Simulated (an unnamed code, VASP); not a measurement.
## Cross-check of Ta (Ta wire along [111], 3 atoms a period) between VASP and the unnamed code

Aim: how closely do two programs agree when they are given the same cell, functional and k mesh? Of the first pair: The structure shown is the start of the unnamed-code relaxation below; VASP solves that cell, so the two are compared at the walk's first step.

Calculated with the unnamed code; plane waves, with VASP 6.6.1 beside it; PBE.

## Step 1: The starting structure

The cell holds 3 atoms: 3 Ta. Cell: a = 9.148 Å, b = 9.511 Å, c = 2.875 Å, α = 90.0°, β = 90.0°, γ = 90.0°. Vacuum lies along a and b. The structure's axis is c.

Coordinates:

```cif
data_structure
_symmetry_space_group_name_H-M 'P 1'
_symmetry_Int_Tables_number 1
_cell_length_a 9.1480
_cell_length_b 9.5110
_cell_length_c 2.8752
_cell_angle_alpha 90.000
_cell_angle_beta 90.000
_cell_angle_gamma 90.000
_cell_volume 250.16
loop_
_atom_site_label
_atom_site_type_symbol
_atom_site_fract_x
_atom_site_fract_y
_atom_site_fract_z
_atom_site_occupancy
Ta1 Ta 0.37167 0.35748 0.00000 1
Ta2 Ta 0.37167 0.64249 0.33333 1
Ta3 Ta 0.62829 0.49999 0.66667 1
```

## Step 2: unnamed code: relaxation, PBE

The unnamed code runs on its default PAW (the set named soft_2) files.

The two programs are compared at the cell with which this relaxation starts, whose forces are those of its first step.

input.yaml reads:

```yaml
crystal:
  lattice:
    - [9.148, 0.0, 0.0]
    - [0.0, 9.511, 0.0]
    - [0.0, 0.0, 2.8752043406]
  atoms:
    - { symbol: Ta, position: [0.371665938, 0.357480812, 0.0] }
    - { symbol: Ta, position: [0.371665938, 0.642494864, 0.333333333] }
    - { symbol: Ta, position: [0.628289737, 0.499987838, 0.666666667] }
kpoints:
  mp_grid: { grid: [1, 1, 28] }
scf:
  occupations: { method: fermi_dirac, width: 0.05 }
hamiltonian:
  xc: pbe
relax:
  cell: { fix: [a, b, alpha, beta, gamma] }
  max_steps: 60
```

Command:

```
dft run input.yaml --threads 4 --pin off --max-ram 16384MiB --backend cpu --events-out ev --progress --plain --runs-dir out
```

Numbers of over 12 decimals in the logs are rounded to 6 here.

The program printed:

```text
Engine: dft, aarch64-unknown-linux-gnu
Pseudopotentials: kind: paw
Pseudopotential: Ta, paw, valence charge 13, recommended cutoff 420 eV (normal), Ta.paw
Functional definition: PBE
  parameter kappa = 0.804
  parameter beta = 0.066725
  exchange = pbe_x(kappa = kappa, mu = beta*pi^2/3)
  correlation = pbe_c(beta = beta)
Crystal: 3 atoms, lattice volume = 250.162 Å³
Basis set: ecut = 420 eV, 4893 PW (Γ), exchange–correlation on 128×128×40 points (8 copies of the dense FFT grid, shifted against one another)
Bands: 24, of which v1, the nominal top of the filled ones, is band 20 counted from 1 (19 counted from 0)
Symmetry: 2 space group operations
Space group: P2 (ITA 3), of the structure as read, at distance tolerance 6.3e-5 Å
k-points: 15 of 28
Non-local potential: Ta, projectors of the file, l = 0: 3, l = 1: 2, l = 2: 2, l = 3: 1
PAW form: soft (Blöchl's): semilocal exchange-correlation on the pseudo side does not see the compensation charge
PAW one-centre angular grid: Ta, 590 points (default); XC on 64 Gauss nodes
Initial density: superposition of atomic densities (neutral atoms: chi_scale 0, normalization atom), corrected by the library's trained network
Initial wavefunctions: pseudopotential atomic-orbital guess
Functional: x = pbe(κ = 0.804, μ = 0.219515), c = pbe(β = 0.066725)
SCF iter   1: F=—  HF=-29787.942433 eV  |F-HF|=—  |Δ(HF+E_count)|=         —  Δρ=7.38e-3  dr2=3.55e-1  ethr=1.77e-3  ⟨swp⟩=6.5  Hψ=1601  notcnv=0
preconditioner: auto → LDOS  [metal: Δε(μ)=0.005 eV  Ē_g=2.399 eV  σ=0.050 eV  W_gap=0.02  n_scr=26 (ndim 8)  ℏωp=9.1 eV  f_vac=0.516  D(μ)=5.44/eV (n_scr^D=26)  β→1.0]
SCF iter   2: F=—  HF=-29787.889554 eV  |F-HF|=—  |Δ(HF+E_count)|=   5.29e-2  Δρ=4.63e-3  dr2=7.45e-2  ethr=9.11e-4  ⟨swp⟩=3.0  Hψ=668  notcnv=0
SCF iter   3: F=—  HF=-29787.881499 eV  |F-HF|=—  |Δ(HF+E_count)|=   8.06e-3  Δρ=9.50e-4  dr2=1.43e-2  ethr=1.91e-4  ⟨swp⟩=2.6  Hψ=549  notcnv=0
SCF iter   4: F=—  HF=-29787.880303 eV  |F-HF|=—  |Δ(HF+E_count)|=   1.20e-3  Δρ=5.69e-4  dr2=1.65e-3  ethr=3.66e-5  ⟨swp⟩=2.1  Hψ=495  notcnv=0
SCF iter   5: F=—  HF=-29787.879953 eV  |F-HF|=—  |Δ(HF+E_count)|=   3.50e-4  Δρ=1.48e-4  dr2=1.06e-4  ethr=4.22e-6  ⟨swp⟩=2.1  Hψ=538  notcnv=0
SCF iter   6: F=—  HF=-29787.879995 eV  |F-HF|=—  |Δ(HF+E_count)|=   4.27e-5  Δρ=5.19e-5  dr2=1.05e-5  ethr=2.72e-7  ⟨swp⟩=2.0  Hψ=484  notcnv=0
SCF iter   7: F=—  HF=-29787.880089 eV  |F-HF|=—  |Δ(HF+E_count)|=   9.38e-5  Δρ=1.37e-5  dr2=6.30e-7  ethr=2.70e-8  ⟨swp⟩=2.0  Hψ=489  notcnv=0
SCF iter   8: F=—  HF=-29787.880090 eV  |F-HF|=—  |Δ(HF+E_count)|=   6.57e-7  Δρ=5.14e-6  dr2=1.53e-7  ethr=2.56e-10  ⟨swp⟩=5.7  Hψ=1458  notcnv=0
SCF iter   9: F=-29787.880090 eV  HF=-29787.880090 eV  |F-HF|=2.91e-9  |Δ(HF+E_count)|=   1.37e-8  Δρ=1.38e-6  dr2=8.66e-9  ethr=2.56e-10  ⟨swp⟩=4.7  Hψ=1245  notcnv=0
SCF 1 converged in 9 iterations: F = -29787.880090 eV  dr2 = 8.66e-9
  greatest PAW one-centre occupation: 0.999 electrons in one spin orbital (limit 2), on the Ta atom at site 2 (counted from 0), in its partial waves of l = 0
relax step   1: F+E_penalty+E_count = -29787.88008995 eV  Δ(F+E_penalty+E_count) = +0.000e0 eV  max|allowed force component| = 3.226e0 eV/Å  Δτ_max = 0.0000 Å  P = -5.803 GPa  Ω = 250.162 Å³  fix = [a, b, alpha, beta, gamma]  reactions: a -4.798, b -4.707 GPa; alpha -0.005 GPa/rad  (9 SCF iters, dr2 threshold 1.00e-7 eV, accepted)
[...]
relax step   5: F+E_penalty+E_count = -29789.22224247 eV  Δ(F+E_penalty+E_count) = -6.058e-3 eV  max|allowed force component| = 1.465e-2 eV/Å  Δτ_max = 0.0111 Å  P = +0.055 GPa  Ω = 234.578 Å³  energy of the carried Pulay correction = +9.898e-4 eV  fix = [a, b, alpha, beta, gamma]  reactions: a +0.115, b +0.130 GPa; alpha -0.029 GPa/rad  (7 SCF iters, dr2 threshold 3.00e-7 eV, accepted)
[...]
relax step   6: F+E_penalty+E_count = -29789.22233303 eV  Δ(F+E_penalty+E_count) = -9.056e-5 eV  max|allowed force component| = 1.476e-2 eV/Å  Δτ_max = 0.0085 Å  P = +0.065 GPa  Ω = 234.348 Å³  energy of the carried Pulay correction = +1.005e-3 eV  fix = [a, b, alpha, beta, gamma]  reactions: a +0.128, b +0.095 GPa; alpha -0.078 GPa/rad  (7 SCF iters, dr2 threshold 1.64e-8 eV, accepted)
[...]
relax step   7: F+E_penalty+E_count = -29789.22239549 eV  Δ(F+E_penalty+E_count) = -6.245e-5 eV  max|allowed force component| = 9.179e-3 eV/Å  Δτ_max = 0.0056 Å  P = +0.080 GPa  Ω = 234.274 Å³  energy of the carried Pulay correction = +1.010e-3 eV  fix = [a, b, alpha, beta, gamma]  reactions: a +0.132, b +0.110 GPa; alpha -0.038 GPa/rad  (7 SCF iters, dr2 threshold 1.36e-8 eV, accepted)
[...]
relax step   8: F+E_penalty+E_count = -29789.22173740 eV  Δ(F+E_penalty+E_count) = +6.581e-4 eV  max|allowed force component| = 9.181e-3 eV/Å  Δτ_max = 0.0000 Å  P = +0.078 GPa  Ω = 234.274 Å³  fix = [a, b, alpha, beta, gamma]  reactions: a +0.131, b +0.109 GPa; alpha -0.038 GPa/rad  stress off target by 6.42e-3 GPa on what of the cell is left free  SCF on the basis re-selected at this cell (its energy is not comparable with the rows above)  (6 SCF iters)
basis re-selected at this cell: Δ(F+E_penalty+E_count) = +6.581e-4 eV, ΔP = -0.002 GPa vs the last step (what re-selecting the basis moved, of the pressure what is left beyond the Pulay correction that the steps carried, after the strain that the cell walked since its last selection, with what the two solves' SCF thresholds leave and, on support functions, any second-order correction that the steps lacked; it is no measure of the basis error at this ecutwfc). The dense FFT grid was sized anew with the basis: this SCF ran on 64×64×18 points, the steps before it on 64×64×20, so part of this shift can come from that change (see relax.cell in the input reference). [rest of the remark cut]
SCF converged after 6 iterations
Free energy (F): -29789.221737 eV
Harris-Foulkes:  -29789.221737 eV  (|F-HF|=2.18e-11)
Internal energy: -29789.170788 eV  (E = F + TS)
E sigma→0 (E₀):  -29789.196263 eV
Entropy (-TS):   -0.050949 eV (-16.983 meV/atom)
Fermi energy:    1.625983 eV
--- Per-component energies (eV) ---
  E_band       = -981.469581
  E_kinetic    = 1093.932873
  E_local      = -9510.138169  (includes V_loc(G=0)·N_el)
  E_nonlocal   = 50.996209
  E_hartree    = 4162.985182
  E_xc         = -648.894578
  E_vxc        = -603.419615  (∫ρ·V_xc dr)
  E_paw        = -25190.490402  (= ΣΔE_a)
  E_vpaw       = -338.811426  (= ΣTr[D̂ρ^β])
  E_aug_tail   = 0.000462  (compensation charges beyond the density's cutoff)
  E_ewald      = 252.437635
  E_smearing   = -0.050949  (= −TS)
  E_closure    = 0.000000  (closes the sum)
  Σ components = -29789.221737   (vs F -29789.221737, Δ=0.00e0)
--- Forces (eV/Å), atoms counted from 1 ---
  atom   1  Ta    -0.00311859     0.00473978     0.00918078
  atom   2  Ta    -0.00311859    -0.00473978    -0.00918078
  atom   3  Ta     0.00623482    -0.00000000    -0.00000000
  max |Σ_I F_I| component: 2.35e-6 eV/Å
--- Stress (GPa, compression-positive) ---
        0.131337      -0.000000      -0.000000
       -0.000000       0.109416       0.037955
       -0.000000       0.037955      -0.006425
  P = ⅓ Tr σ = 0.0781 GPa (0.781 kbar)
--- Relaxed structure (7 steps of the walk, 7 accepted, 1 SCFs on fresh bases) ---
  F+E_penalty+E_count = -29789.22173740 eV   max|allowed force component| = 9.181e-3 eV/Å   (the final SCF, on the basis selected at the relaxed cell)
  cell:  # Å, volume = 234.2736 Å³
    - [9.148, 0.0, 0.0]
    - [0.0, 9.511, 0]
    - [0.0, 0, 2.692594]
  atoms:
    - { symbol: Ta, position: [0.380367, 0.371990, 0.000880027] }
    - { symbol: Ta, position: [0.380367, 0.627985, 0.332453] }
    - { symbol: Ta, position: [0.610887, 0.499988, 0.666667] }
```

Elapsed: 14 s, on 4 threads of Arm Neoverse V2, shared host; peak memory 0.51 GiB.

## Step 3: VASP: single point, PBE, start cell, pair 1

The same cell, functional, mesh and smearing now go to VASP, with its own data sets.

Lines of VASP's logs that name or quote its potential files are left out.

INCAR reads:

```
SYSTEM = Ta
PREC = Accurate
ENCUT = 400
EDIFF = 1E-06
NELM = 120
ISMEAR = -1
SIGMA = 0.05
LREAL = .FALSE.
ALGO = Normal
GGA = PE
NBANDS = 22
LASPH = .TRUE.
LORBIT = 11
LWAVE = .FALSE.
LCHARG = .FALSE.
ISIF = 2
GGA_COMPAT = .FALSE.
```

POSCAR reads:

```
Ta
1.0
    9.1480000000      0.0000000000      0.0000000000
    0.0000000000      9.5110000000      0.0000000000
    0.0000000000      0.0000000000      2.8752040000
Ta
3
Direct
    0.3716659379      0.3574808117      0.0000000000
    0.3716659379      0.6424949006      0.3333332174
    0.6282897901      0.4999878036      0.6666667826
```

KPOINTS reads:

```
Automatic mesh
0
Gamma
1 1 28
0 0 0
```

The projector-augmented-wave data sets are Ta_pv (PBE family, release 64).

Command:

```
mpirun -np 1 vasp_std
```

The program printed:

```text
[banner, memory and clock lines left out]
running    1 mpi-ranks, on    1 nodes
 distrk:  each k-point on    1 cores,    1 groups
 distr:  one band on    1 cores,    1 groups

 POSCAR found type information on POSCAR Ta
 POSCAR found :  1 types and       3 ions
 LDA part: xc-table for (Slater+PW92), standard interpolation
 POSCAR, INCAR and KPOINTS ok, starting setup
 FFT: planning ... GRIDC
 FFT: planning ... GRID_SOFT
 FFT: planning ... GRID
 WAVECAR not read
 entering main loop
       N       E                     dE             d eps       ncg     rms          rms(c)
DAV:   1     0.147704404362E+03    0.14770E+03   -0.15920E+04   964   0.963E+02
DAV:   2    -0.185852271425E+02   -0.16629E+03   -0.15918E+03   762   0.246E+02
DAV:   3    -0.295057908582E+02   -0.10921E+02   -0.10222E+02   906   0.484E+01
DAV:   4    -0.300940340836E+02   -0.58824E+00   -0.57857E+00   912   0.865E+00
DAV:   5    -0.301127903569E+02   -0.18756E-01   -0.18721E-01   958   0.143E+00    0.144E+01
DAV:   6    -0.269891872395E+02    0.31236E+01   -0.77030E+00   738   0.154E+01    0.611E+00
DAV:   7    -0.266123906607E+02    0.37680E+00   -0.21799E+00   948   0.736E+00    0.144E+00
DAV:   8    -0.266022795352E+02    0.10111E-01   -0.24758E-01   780   0.334E+00    0.568E-01
DAV:   9    -0.265956563722E+02    0.66232E-02   -0.44993E-02   780   0.129E+00    0.383E-01
DAV:  10    -0.265986879835E+02   -0.30316E-02   -0.26202E-02  1010   0.116E+00    0.363E-01
DAV:  11    -0.265976169937E+02    0.10710E-02   -0.15710E-02   956   0.892E-01    0.921E-02
DAV:  12    -0.265987382701E+02   -0.11213E-02   -0.15885E-03   744   0.285E-01    0.540E-02
DAV:  13    -0.266000531262E+02   -0.13149E-02   -0.80125E-04   750   0.159E-01    0.285E-02
DAV:  14    -0.266004800584E+02   -0.42693E-03   -0.17881E-04   822   0.868E-02    0.189E-02
DAV:  15    -0.266007615338E+02   -0.28148E-03   -0.81352E-05   738   0.510E-02    0.948E-03
DAV:  16    -0.266007701246E+02   -0.85908E-05   -0.11516E-05   728   0.276E-02    0.462E-03
DAV:  17    -0.266007682197E+02    0.19049E-05   -0.43385E-06   630   0.126E-02    0.205E-03
DAV:  18    -0.266007685339E+02   -0.31418E-06   -0.57493E-07   594   0.595E-03
   1 F= -.26600769E+02 E0= -.26569795E+02  d E =-.619472E-01
```

(Continued in part 2 of 2.)

[Lines on the potential files, build, host, timing and source positions are cut from VASP's logs without a mark.]

[Logs are printed without paths, hosts, clocks, repeated set-up lines and the standing remarks that a program may print on its own settings, such as how far it seeks lower states.]

[Hosts, paths, dates, database ids (printed as entryN), source tags and the programs' standing remarks are cut or masked in the printed files.]

[VASP runs that did not converge can be left out without a line of their own.]
